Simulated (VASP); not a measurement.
Computed with LDA (Ceperley-Alder, Perdew-Zunger), VASP's LDA PAW potentials (set 64) (plane waves; VASP).

Input for VASP

### KPOINTS
```
Automatic mesh
0
Gamma
8 8 8
0 0 0
```

### INCAR
```
PREC  =  Accurate
ALGO  =  Normal   # blocked Davidson
IBRION  =  2   # conjugate gradients
NELM  =  100
ISMEAR  =  1
NSW  =  60
ENCUT  =  400
ISIF  =  3   # ions, shape and volume
EDIFF  =  1E-6   # SCF stop (eV)
LCHARG  =  .FALSE.
EDIFFG  =  -0.02   # ionic stop
LASPH  =  .TRUE.   # aspherical one-centre terms
SIGMA  =  0.1
LWAVE  =  .FALSE.
SYSTEM  =  AgSbTe2
LREAL  =  .FALSE.
LMAXMIX  =  4   # l cut-off of mixed one-centre charges
```

### POSCAR
```
AgSbTe2
1
    2.1192416038     1.2235445746     6.7381503474
   -2.1192416038     1.2235445746     6.7381503474
    0.0000000000    -2.4470891492     6.7381503474
Ag Sb Te
1 1 2
Direct
  0.5000000000   0.5000000000   0.5000000000
  0.0000000000   0.0000000000   0.0000000000
  0.2431917767   0.2431917767   0.2431917767
  0.7568082233   0.7568082233   0.7568082233
```

POTCAR, in this order: Ag Sb Te (LDA.64 set). Program: vasp_std.

Output

**OSZICAR**
```
       N       E                     dE             d eps       ncg     rms          rms(c)
DAV:   1     0.124648836247E+03    0.12465E+03   -0.97567E+03  2340   0.105E+03
DAV:   2    -0.103412305061E+02   -0.13499E+03   -0.13228E+03  2902   0.211E+02
DAV:   3    -0.167193563675E+02   -0.63781E+01   -0.62668E+01  2804   0.488E+01
DAV:   4    -0.168272892740E+02   -0.10793E+00   -0.10768E+00  3006   0.644E+00
DAV:   5    -0.168288705568E+02   -0.15813E-02   -0.15810E-02  2786   0.714E-01    0.108E+01
DAV:   6    -0.165141879890E+02    0.31468E+00   -0.16393E+00  2466   0.168E+01    0.752E+00
DAV:   7    -0.165121461723E+02    0.20418E-02   -0.29802E-01  2470   0.470E+00    0.288E+00
DAV:   8    -0.165068477438E+02    0.52984E-02   -0.15843E-02  2454   0.819E-01    0.514E-01
DAV:   9    -0.165064375095E+02    0.41023E-03   -0.28225E-03  2918   0.424E-01    0.181E-01
DAV:  10    -0.165064358350E+02    0.16745E-05   -0.29915E-04  2492   0.150E-01    0.455E-02
DAV:  11    -0.165064354808E+02    0.35418E-06   -0.22012E-05  2518   0.522E-02    0.177E-02
DAV:  12    -0.165064361802E+02   -0.69933E-06   -0.40851E-06  2498   0.145E-02
   1 F= -.16506436E+02 E0= -.16506296E+02  d E =-.165064E+02
       N       E                     dE             d eps       ncg     rms          rms(c)
DAV:   1    -0.165066155030E+02   -0.18002E-03   -0.48596E-03  2440   0.523E-01    0.701E-02
DAV:   2    -0.165065384897E+02    0.77013E-04   -0.43113E-04  2542   0.250E-01    0.360E-02
DAV:   3    -0.165065287060E+02    0.97837E-05   -0.27470E-05  2530   0.411E-02    0.211E-02
DAV:   4    -0.165065233839E+02    0.53221E-05   -0.11608E-05  2674   0.252E-02    0.597E-03
DAV:   5    -0.165065230809E+02    0.30298E-06   -0.16524E-06  1272   0.140E-02
   2 F= -.16506523E+02 E0= -.16506397E+02  d E =-.869007E-04
```

OUTCAR:
```
------------------------ aborting loop because EDIFF is reached ----------------------------------------
  FORCE on cell =-STRESS in cart. coord.  units (eV):
  Direction    XX          YY          ZZ          XY          YZ          ZX
  --------------------------------------------------------------------------------------
  Total        0.0046389      0.0046389     -0.0453428     -0.0000000      0.0000000     -0.0000000
  in kB        0.0708562      0.0708562     -0.6925864     -0.0000000      0.0000000     -0.0000000
  external PRESSURE =      -0.1836246 kB  Pullay stress =       0.0000000 kB
  volume of cell :      104.89
      direct lattice vectors                 reciprocal lattice vectors
     2.120207419  1.224102188  6.735935718     0.235825984  0.136154210  0.049485825
    -2.120207419  1.224102188  6.735935718    -0.235825984  0.136154210  0.049485825
    -0.000000000 -2.448204376  6.735935718     0.000000000 -0.272308421  0.049485825
 POSITION                                       TOTAL-FORCE (eV/Angst)
 -----------------------------------------------------------------------------------
     -0.00000      0.00000     10.10390        -0.000000     -0.000000     -0.000000
     -0.00000      0.00000      0.00000         0.000000      0.000000     -0.000000
     -0.00000      0.00000      4.91564        -0.000000      0.000000      0.017497
     -0.00000      0.00000     15.29217         0.000000      0.000000     -0.017497
 -----------------------------------------------------------------------------------
    total drift:                                0.000000      0.000000     -0.000000
  FREE ENERGIE OF THE ION-ELECTRON SYSTEM (eV)
  ---------------------------------------------------
  free  energy   TOTEN  =       -16.5065230809 eV

  energy  without entropy=      -16.5061462436  energy(sigma->0) =      -16.50639747

 reached required accuracy - stopping structural energy minimisation
```
(Selected blocks of OUTCAR.)

File CONTCAR:
```
AgSbTe2
   1.00000000000000
     2.1202074185332860    1.2241021878105398    6.7359357177027039
    -2.1202074185332860    1.2241021878105398    6.7359357177027039
    -0.0000000000000000   -2.4482043756210796    6.7359357177027039
  Ag              Sb              Te
     1     1     2
Direct
     0.5000000000000000    0.5000000000000000    0.5000000000000000
     0.0000000000000000    0.0000000000000000    0.0000000000000000
     0.2432544554388203    0.2432544554388203    0.2432544554388203
     0.7567455445611797    0.7567455445611797    0.7567455445611797
```

The structure comes from a computed database's AgSbTe2 entry (R-3m); how it stands against other phases isn't given here. This run relaxes it. Symmetry was kept, so distortions that lower it aren't found. The start is the result of an earlier pass.
